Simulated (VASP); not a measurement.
Output of a VASP run:

File OSZICAR:
```
       N       E                     dE             d eps       ncg     rms          rms(c)
DAV:   1     0.583928416984E+02    0.58393E+02   -0.53645E+03  1200   0.101E+03
DAV:   2    -0.122103126010E+02   -0.70603E+02   -0.65610E+02  1552   0.154E+02
DAV:   3    -0.162750540980E+02   -0.40647E+01   -0.39350E+01  1540   0.406E+01
DAV:   4    -0.163360880729E+02   -0.61034E-01   -0.60969E-01  1428   0.539E+00
DAV:   5    -0.163369404544E+02   -0.85238E-03   -0.85229E-03  1472   0.753E-01    0.557E+00
DAV:   6    -0.158566149512E+02    0.48033E+00   -0.55350E-01  1264   0.374E+00    0.354E+00
DAV:   7    -0.157325402875E+02    0.12407E+00   -0.41907E-01  1372   0.331E+00    0.115E+00
DAV:   8    -0.157279622948E+02    0.45780E-02   -0.16429E-02  1348   0.876E-01    0.791E-02
DAV:   9    -0.157278010756E+02    0.16122E-03   -0.11583E-03  1452   0.229E-01    0.216E-02
DAV:  10    -0.157278082488E+02   -0.71732E-05   -0.82823E-05  1444   0.618E-02    0.978E-03
DAV:  11    -0.157278082791E+02   -0.30334E-07   -0.49870E-06  1404   0.145E-02
   1 F= -.35498752E+01 E0= -.35500306E+01  d E =-.354988E+01
```

OUTCAR:
```
------------------------ aborting loop because EDIFF is reached ----------------------------------------
  FORCE on cell =-STRESS in cart. coord.  units (eV):
  Direction    XX          YY          ZZ          XY          YZ          ZX
  --------------------------------------------------------------------------------------
  Total       12.1286736     12.1286799     12.2654722      0.0000000      0.0000000      0.0000000
  in kB      199.1910051    199.1911087    201.4376689      0.0000000      0.0000000      0.0000000
  external PRESSURE =      -0.0600724 kB  Pullay stress =     200.0000000 kB
  volume of cell :       97.56
      direct lattice vectors                 reciprocal lattice vectors
     2.079358267 -3.601555103  0.000000000     0.240458803 -0.138828919  0.000000000
     2.079358267  3.601555103  0.000000000     0.240458803  0.138828919  0.000000000
     0.000000000  0.000000000  6.513355559     0.000000000  0.000000000  0.153530694
 POSITION                                       TOTAL-FORCE (eV/Angst)
 -----------------------------------------------------------------------------------
      0.00000      0.00000      0.00000        -0.000000      0.000000      0.000000
      2.07936      1.20052      4.09574        -0.000000      0.000000     -0.015615
      2.07936     -1.20052      2.41762        -0.000000     -0.000000      0.015615
      2.07936      1.20052      1.39012         0.000000      0.000000      0.005550
      2.07936     -1.20052      5.12324         0.000000     -0.000000     -0.005550
 -----------------------------------------------------------------------------------
    total drift:                               -0.000000     -0.000000      0.000000
  FREE ENERGIE OF THE ION-ELECTRON SYSTEM (eV)
  ---------------------------------------------------
  free  energy   TOTEN  =       -15.7278082791 eV

  energy  without entropy=      -15.7282745325  energy(sigma->0) =      -15.72796370
  enthalpy is  TOTEN    =        -3.5498752137 eV   P V=       12.1779330654

 reached required accuracy - stopping structural energy minimisation
```
(Selected blocks of OUTCAR.)

**POSCAR**
```
Mg3Sb2
1
    2.0793582670    -3.6015551026     0.0000000000
    2.0793582670     3.6015551026    -0.0000000000
   -0.0000000000     0.0000000000     6.5133555594
Mg Sb
3 2
Direct
  1.0000000000   1.0000000000   0.0000000000
  0.3333330000   0.6666670000   0.6288218466
  0.6666670000   0.3333330000   0.3711781534
  0.3333330000   0.6666670000   0.2134254976
  0.6666670000   0.3333330000   0.7865745024
```

### Question
Write an INCAR and KPOINTS that could have produced this output.

### Answer
One answer among several that fit: the input of the run itself, LDA (Ceperley-Alder, Perdew-Zunger), plane waves, VASP's LDA PAW potentials (set 64).

**INCAR**
```
SYSTEM = Mg3Sb2
PREC = Accurate
ENCUT = 500
EDIFF = 1E-6
NELM = 100
ALGO = Normal
LREAL = .FALSE.
LASPH = .TRUE.
ISMEAR = 1
SIGMA = 0.1
LMAXMIX = 4
LWAVE = .FALSE.
LCHARG = .FALSE.
IBRION = 2
ISIF = 3
NSW = 40
EDIFFG = -0.02
PSTRESS = 200
```

KPOINTS:
```
Automatic
0
Gamma
9 9 5
0 0 0
```

POTCAR, in this order: Mg Sb (LDA.64 set). Program: vasp_std.

The compound is Mg3Sb2 in the a-la2o3 structure. It was relaxed first under an external pressure of 20 GPa.
